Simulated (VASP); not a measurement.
Energy against volume of Be$_{2}$C (antifluorite). Computed with RPBE GGA, VASP's PBE PAW potentials (set 64) (plane waves; VASP). Run with 520 eV cut-off, 9×9×9 Γ-centred mesh, Gaussian smearing of 0.050 eV, potentials Be C.

```tsv
V (Å³/atom)	E (eV/atom)
6.698	-5.47985
6.905	-5.48398
7.112	-5.48058
7.319	-5.47057
```

**Question.** Fit these four points and predict the energy of the run at 6.491 Å³/atom.

**Answer.** A cubic in V^(−2/3), the third-order Birch-Murnaghan form, passes through the four points with V0 = 6.91 Å³/atom and B0 = 194 GPa, and gives -5.4671 eV/atom there. The run gave -5.4671 eV/atom, +0.0 meV/atom from the fit; all five points give B0 = 194 GPa.

The compound is Be2C in the antifluorite structure. It was relaxed first.
